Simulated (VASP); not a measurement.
# PW in VASP: further runs, part 2 of 2

VASP 6.6.1. Earlier steps stand in the parts before.

## (3) Single point, PBE (atom 1 (W) moved 0.12 Å along y)

The input, INCAR:

```
PREC = Accurate
ENCUT = 500
EDIFF = 1E-6
ISMEAR = 0
SIGMA = 0.05
LREAL = F
LASPH = T
NELM = 120
ALGO = Normal
ISIF = 2
LWAVE = F
LCHARG = F
GGA = PE
NBANDS = 16
GGA_COMPAT = F
```

The input, KPOINTS:

```
regular mesh
0
Gamma
  12 12 12
```

The input, POSCAR:

```
PW
1.0
    0.0000000000      2.4828567913      2.4828567913
    2.4828567913      0.0000000000      2.4828567913
    2.4828567913      2.4828567913      0.0000000000
W P
1 1
Direct
    0.5241657111      0.4758342889      0.5241657111
    0.0000000000      0.0000000000      0.0000000000
```

Potentials or basis: VASP PAW PBE potentials, release 64 (W_sv, P).

The run is started by

```bash
$ cat potpaw_PBE.64/W_sv/POTCAR potpaw_PBE.64/P/POTCAR > POTCAR
$ mpirun -np 1 vasp_std > vasp.out
```

OUTCAR:

```text
PREC = Accurate
   ENCUT = 500
   EDIFF = 1E-6
   ISMEAR = 0
   LREAL = F
   LASPH = T
   NELM = 120
   ISIF = 2
   GGA = PE

 ion  position               nearest neighbor table
   1  0.524  0.476  0.524-   2 2.36   2 2.49   2 2.49   2 2.49   2 2.49   2 2.60
   2  0.000  0.000  0.000-   1 2.36   1 2.49   1 2.49   1 2.49   1 2.49   1 2.60

  LATTYP: Found a face centered cubic cell.
 ALAT       =     4.9657135826

  Lattice vectors:

 A1 = (   0.0000000000,   2.4828567913,   2.4828567913)
 A2 = (   2.4828567913,   0.0000000000,   2.4828567913)
[... 626 lines left out ...]
      4     -27.9704      2.00000
      5      -2.0684      2.00000
      6       4.8866      2.00000
[... 8 lines left out ...]
     15      19.9950      0.00000
     16      20.8054      0.00000

 [... further k-points ...]
[... 5 lines left out ...]
  --------------------------------------------------------------------------------------
  -------------------------------------------------------------------------------------
  Total       -0.1113671      1.0965109     -0.1113671      0.0000000      0.0000000      0.0000000
  in kB       -5.8288424     57.3903055     -5.8288424      0.0000000      0.0000000      0.0000000
  external PRESSURE =      15.2442069 kB  Pullay stress =       0.0000000 kB

 VOLUME and BASIS-vectors are now :
 -----------------------------------------------------------------------------
  energy-cutoff  :      500.00
  volume of cell :       30.61
      direct lattice vectors                 reciprocal lattice vectors
     0.000000000  2.482856791  2.482856791    -0.201380926  0.201380926  0.201380926
     2.482856791  0.000000000  2.482856791     0.201380926 -0.201380926  0.201380926
     2.482856791  2.482856791  0.000000000     0.201380926  0.201380926 -0.201380926

 POSITION                                       TOTAL-FORCE (eV/Angst)
 -----------------------------------------------------------------------------------
      2.48286      2.60286      2.48286         0.000000     -0.557344      0.000000
      0.00000      0.00000      0.00000         0.000000      0.557344      0.000000
 -----------------------------------------------------------------------------------
    total drift:                               -0.000000     -0.000266     -0.000000

  FREE ENERGIE OF THE ION-ELECTRON SYSTEM (eV)
  ---------------------------------------------------
  free  energy   TOTEN  =       -17.5034688118 eV

  energy  without entropy=      -17.5002963496  energy(sigma->0) =      -17.50188258
```

stdout:

```text
POSCAR found type information on POSCAR W P
 POSCAR found :  2 types and       2 ions
 scaLAPACK will be used
 LDA part: xc-table for (Slater+PW92), standard interpolation
 POSCAR, INCAR and KPOINTS ok, starting setup
 FFT: planning ... GRIDC
 FFT: planning ... GRID_SOFT
 FFT: planning ... GRID
 WAVECAR not read
 entering main loop
```

Run time: 2 min. Hardware: 1 thread of Intel Xeon 8259CL, shared host; peak memory 0.22 GiB.

What came out:

```yaml
Free_energy: -17.5035 eV
Pressure: 1.5 GPa
Largest_force: 0.557 eV/Å
Band_gap_on_the_k_mesh: zero (an odd number of electrons rules out a gap without spin polarisation)
```

Forces in eV/Å, atoms in the order of the input:
```
W    0.000 -0.557  0.000
P    0.000  0.557  0.000
```

Caveat: the cell differs from its parent crystal (atom 1 (W) moved 0.12 Å along y); spin-orbit coupling is left out, which moves the levels of the heavy elements.

## (4) Single point, PBE

The input, INCAR:

```
SYSTEM = PW
  ALGO = Normal
  EDIFF = 1E-6
  ENCUT = 500
  GGA = PE
  GGA_COMPAT = .FALSE.
  ISIF = 2
  ISMEAR = 0
  LASPH = .TRUE.
  LCHARG = .FALSE.
  LREAL = .FALSE.
  LWAVE = .FALSE.
  NBANDS = 16
  NELM = 120
  PREC = Accurate
  SIGMA = 0.05
```

The input, KPOINTS:

```
k-points
0
G
  12 12 12
  0 0 0
```

The input, POSCAR:

```
PW
1.0
    0.0372428519      2.4828567913      2.4828567913
    2.4828567913      0.0372428519      2.4828567913
    2.5200996432      2.5200996432      0.0000000000
W P
1 1
Direct
    0.5000000000      0.5000000000      0.5000000000
    0.0000000000      0.0000000000      0.0000000000
```

The run is started by

```bash
$ cat potpaw_PBE.64/W_sv/POTCAR potpaw_PBE.64/P/POTCAR > POTCAR
$ mpirun -np 1 vasp_std > vasp.out
```

Run time: 3.5 min. Hardware: 1 thread of Intel Xeon 8259CL, shared host; peak memory 0.26 GiB.

It converged, with:

```
Free energy            : -17.5362 eV
Pressure               : 0.1 GPa
Band gap on the k mesh : zero (an odd number of electrons rules out a gap without spin polarisation)
```

Stress tensor (GPa, compression positive):
```
 0.13  1.18  0.00
 1.18  0.13  0.00
 0.00  0.00 -0.01
```

Levels at points of the mesh, in eV from the Fermi level:
| k point | band 7 | band 8 | band 9 | band 10 | band 11 | band 12 |
| --- | --- | --- | --- | --- | --- | --- |
| (0.00, 0.00, 0.00) | -2.57 | -2.41 | -2.01 | -2.00 | -0.76 | -0.62 |
| (0.50, 0.00, 0.00) | -5.66 | -5.47 | 0.29 | 0.44 | 1.19 | 2.80 |
| (0.50, 0.50, 0.00) | -4.65 | -2.89 | -2.45 | -0.79 | 0.75 | 1.16 |
| (0.00, 0.00, 0.50) | -5.50 | -5.30 | 0.16 | 0.39 | 1.05 | 2.99 |
| (0.50, 0.00, 0.50) | -4.65 | -2.68 | -2.68 | -0.81 | 0.64 | 1.16 |

Caveat: spin-orbit coupling is left out, which moves the levels of the heavy elements.

## (5) Single point, PBE (atoms moved at random and the cell strained at random)

The input, INCAR:

```
SYSTEM = PW
ALGO = Normal
EDIFF = 1E-6
ENCUT = 500
GGA = PE
GGA_COMPAT = .False.
ISIF = 2
ISMEAR = 0
LASPH = .True.
LCHARG = .True.
LELF = .True.
LREAL = .False.
LVHAR = .True.
LWAVE = .False.
NBANDS = 16
NELM = 120
PREC = Accurate
SIGMA = 0.05
```

The input, KPOINTS:

```
k-points
0
Gamma
  12 12 12
  0 0 0
```

The input, POSCAR:

```
PW
1.0
   -0.0393621981      2.4482628960      2.4529074651
    2.4648898335     -0.0400843241      2.4536295911
    2.4739600475      2.4580552360     -0.0491545381
W P
1 1
Direct
    0.4884842738      0.5013688390      0.5176689100
    0.0115157262     -0.0013688390     -0.0176689100
```

The run is started by

```bash
$ cat potpaw_PBE.64/W_sv/POTCAR potpaw_PBE.64/P/POTCAR > POTCAR
$ mpirun -np 1 vasp_std > vasp.out
```

It took 9.7 min on 1 thread of Intel Xeon 8259CL, shared host; peak memory 0.49 GiB.

It converged, with:

* Free energy: -17.5136 eV
* Pressure: 2.0 GPa
* Largest force: 0.469 eV/Å
* Band gap on the k mesh: zero (an odd number of electrons rules out a gap without spin polarisation)

Forces on the atoms (eV/Å):
```
W   -0.383 -0.126  0.239
P    0.383  0.126 -0.239
```

Stress tensor (GPa, compression positive):
```
 2.72 -0.82 -0.48
-0.82  1.59 -0.74
-0.48 -0.74  1.78
```

Levels at points of the mesh, in eV from the Fermi level:
| k point | band 6 | band 7 | band 8 | band 9 | band 10 | band 11 | band 12 | band 13 |
| --- | --- | --- | --- | --- | --- | --- | --- | --- |
| (0.00, 0.00, 0.00) | -2.82 | -2.71 | -2.46 | -2.24 | -2.03 | -0.49 | -0.38 | -0.17 |
| (0.50, 0.00, 0.00) | -8.66 | -5.55 | -5.32 | 0.19 | 0.37 | 1.13 | 2.88 | 5.84 |
| (0.00, 0.50, 0.00) | -8.67 | -5.52 | -5.31 | 0.20 | 0.37 | 1.08 | 2.84 | 5.78 |
| (0.50, 0.50, 0.00) | -5.90 | -4.76 | -2.80 | -2.47 | -0.68 | 0.70 | 1.18 | 1.27 |
| (0.00, 0.00, 0.50) | -8.66 | -5.52 | -5.32 | 0.19 | 0.35 | 1.10 | 2.99 | 5.95 |
| (0.50, 0.00, 0.50) | -5.89 | -4.79 | -2.71 | -2.58 | -0.65 | 0.71 | 1.18 | 1.26 |
| (0.00, 0.50, 0.50) | -5.92 | -4.71 | -2.73 | -2.51 | -0.75 | 0.70 | 1.19 | 1.24 |
| (0.50, 0.50, 0.50) | -8.60 | -5.62 | -5.58 | 0.39 | 0.44 | 1.19 | 2.66 | 5.78 |

Caveat: the cell differs from its parent crystal (atoms moved at random and the cell strained at random); spin-orbit coupling is left out, which moves the levels of the heavy elements.

## (6) The runs side by side

```csv
cell,gap on the mesh (eV),pressure (GPa),largest force (eV/Å)
"a = 3.511 Å, angles 60.0°, 2 atoms, atomic positions A",none,0.4,0.17
"a = 3.511 Å, angles 60.0°, 2 atoms, atomic positions B",none,1.5,0.56
"a = 3.511, b = 3.511, c = 3.564 Å, angles 59.5, 59.5, 59.0°, 2 atoms, atomic positions C",none,0.1,-
"a = 3.466, b = 3.478, c = 3.488 Å, angles 61.0, 61.3, 61.1°, 2 atoms, atomic positions D",none,2.0,0.47
```

Alike in all rows: task single point; level PBE; potentials or basis VASP PAW PBE potentials, release 64 (W_sv, P); no spin polarisation; k mesh 12 × 12 × 12; cutoff (eV) 500; smearing gaussian 0.05 eV.

Caveats: spin-orbit coupling is left out, which moves the levels of the heavy elements.

Total energies depend on the potentials used, so only differences within one code and one set of settings carry meaning.
